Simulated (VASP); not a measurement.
Input of a VASP 6.6.1 run:

File INCAR:

```
SYSTEM = LiMg2Ga
PREC = Accurate ; ENCUT = 520
EDIFF = 1E-6 ; ISMEAR = 0
SIGMA = 0.1 ; LREAL = .FALSE.
LASPH = .TRUE. ; NELM = 100
ALGO = Fast ; ISIF = 2
LWAVE = .FALSE. ; LCHARG = .FALSE.
GGA = PE ; NBANDS = 18
```

KPOINTS

```
regular mesh
0
G
  4 4 1
  0 0 0
```

Contents of POSCAR:

```
LiMg2Ga
1.0
    4.6469870000      0.0000000000      0.0000000000
    2.2227750000      4.0454920000      0.0000000000
    0.0000000000      0.0000000000     15.7762710000
Li Mg Ga
1 2 1
Direct
    0.5494169992      0.5963452653      0.0251626636
    0.5422946954      0.5394547808      0.1884071971
    0.8724134513      0.8876989498      0.0950982650
    0.2262304709      0.2275817132      0.1496726952
```

Potentials or basis: VASP PAW PBE potentials, release 64 (Li_sv, Mg, Ga_d).

Command:

```bash
$ cat potpaw_PBE.64/Li_sv/POTCAR potpaw_PBE.64/Mg/POTCAR potpaw_PBE.64/Ga_d/POTCAR > POTCAR
$ mpirun -np 1 vasp_std > vasp.out
```

**Question.** What does it give for the largest force?

**Answer.** 0.936 eV/Å.

**Question.** What does it give for the band gap on the k mesh?

**Answer.** None (metal or under the smearing width).

Forces on the atoms (eV/Å):
```
Li  -0.268 -0.177 -0.462
Mg   0.496  0.343  0.716
Mg   0.472  0.179  0.252
Ga  -0.699 -0.345 -0.506
```

Caveat: the k mesh is coarse (spacing up to 0.39 Å⁻¹), so the values aren't converged.

The PBE single point behind this (4 atoms in its input) needed 83 s of wall time on one MPI rank of Intel Xeon 6975P-C (Granite Rapids). The host was shared with other jobs, which can slow a run.
